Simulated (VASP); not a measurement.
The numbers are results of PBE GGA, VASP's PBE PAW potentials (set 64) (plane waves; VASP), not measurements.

A VASP calculation is set up with these files.

**POSCAR**
```
MnAs
1
    1.7866748508    -3.1577664851     0.0000000000
    1.7866748508     3.1577664851     0.0000000000
    0.0000000000     0.0000000000     5.3866363282
Mn As
2 2
Direct
  0.0000000000   0.0000000000   0.5000000000
  0.0000000000   0.0000000000   0.0000000000
  0.3333330000   0.6666670000   0.2500000000
  0.6666670000   0.3333330000   0.7500000000
```

INCAR:
```
ALGO=Normal
EDIFF=1E-7
ENCUT=480
GGA=PE
ISIF=2
ISMEAR=1
ISPIN=2
LASPH=.TRUE.
LCHARG=.FALSE.
LMAXMIX=4
LORBIT=10
LREAL=.FALSE.
LWAVE=.FALSE.
MAGMOM=2.9 2.9 -0.1 -0.1
NELM=100
PREC=Accurate
SIGMA=0.1
SYSTEM=MnAs
```

KPOINTS:
```
Automatic mesh
0
Gamma
10 10 6
0 0 0
```

POTCAR, in this order: Mn_pv As (PBE.64 set). Program: vasp_std.

Question: What does the run give for the energy per atom (σ→0), cell moment, pressure, largest force, band gap (on the k-mesh)?

Answer: 
energy per atom (σ→0): -7.058 eV/atom
cell moment: 5.27 μB
band gap (on the k-mesh): none (metal, semimetal or under 0.01 eV)
pressure: 3.94 GPa
largest force: 0.00595 Ry/bohr

### OSZICAR
```
...
DAV:  12    -0.282326036326E+02   -0.35909E-04   -0.40361E-04 14555   0.182E-01    0.553E-02
DAV:  13    -0.282326006471E+02    0.29855E-05   -0.45947E-05 13340   0.449E-02    0.157E-02
DAV:  14    -0.282326032999E+02   -0.26528E-05   -0.10979E-05 12975   0.206E-02    0.105E-02
DAV:  15    -0.282326025273E+02    0.77264E-06   -0.77292E-07 13051   0.786E-03    0.273E-03
DAV:  16    -0.282326022679E+02    0.25941E-06   -0.20722E-07  9303   0.321E-03    0.128E-03
DAV:  17    -0.282326021345E+02    0.13343E-06   -0.23927E-08  6362   0.130E-03    0.515E-04
DAV:  18    -0.282326021109E+02    0.23579E-07   -0.57231E-09  6334   0.555E-04
   1 F= -.28232602E+02 E0= -.28232658E+02  d E =0.168910E-03  mag=     5.2660
```

The compound is MnAs in the NiAs type structure. This cell was strained or had an atom moved on purpose.
